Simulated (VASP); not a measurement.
Crystal: PtF2.

```
Pt F
1.0
     1.56477    0.90342    4.73090
    -1.56477    0.90342    4.73090
     0.00000   -1.80685    4.73090
Pt F
1 2
Direct
  0.00000 0.00000 0.00000
  0.25200 0.25200 0.25200
  0.74800 0.74800 0.74800
```

The cell was built by a generator and needn't be a form met in nature.

Base run:

| Item | Value |
| --- | --- |
| Program | VASP 6.6.1 |
| Functional | PBE |
| Potentials or basis | VASP PAW PBE potentials, release 64 (Pt, F) |
| Cutoff | 520 eV |
| k mesh | 7 × 7 × 7 |
| Occupations | gaussian, width 0.05 eV |
| Spin | collinear spin, ferromagnetic start |
| Starting moments | [0.5, 0.0, 0.0] μB |
| Hubbard terms | Pt d U = 6 eV |

Its results: pressure 20.7 GPa; site moments Pt +1.74; F +0.15 μB; largest force 1.160 eV/Å.

Q: After a change of settings the same cell gave: pressure 28.8 GPa; site moments Pt +2.28; F +0.32 μB; largest force 2.206 eV/Å. Which change was it?
A. hubbard terms from Pt d U = 6 eV to none; further incar settings from ALGO = Normal; EDIFF = 1e-07 to ALGO = Normal; EDIFF = 1e-06
B. further incar settings from ALGO = Normal; EDIFF = 1e-07 to ALGO = Fast; EDIFF = 1e-06
C. further incar settings from ALGO = Normal; EDIFF = 1e-07 to ALGO = Normal; EDIFF = 1e-06; fixed moment from none to 3 μB

A: C.

Caveats: forces of over 1 eV/Å show positions far from the minimum, so gaps and moduli don't describe the material at rest; the moment is held away from its start (some runs); the pressure on the cell as given is tens of GPa (some runs); the total moment is fixed, so each spin has its own Fermi level (some runs).

Wall time of the runs with 3 atoms in the input: PBE single point, 2.7 min; PBE+U single point (5 runs), 84 s to 4 min each. They ran on one MPI rank of AMD EPYC 7R43 (Zen 3). Launch command: `mpirun -np 1 vasp_std > vasp.out`. Each time covers all that its run computed. The hosts were shared with other jobs, which can slow a run.
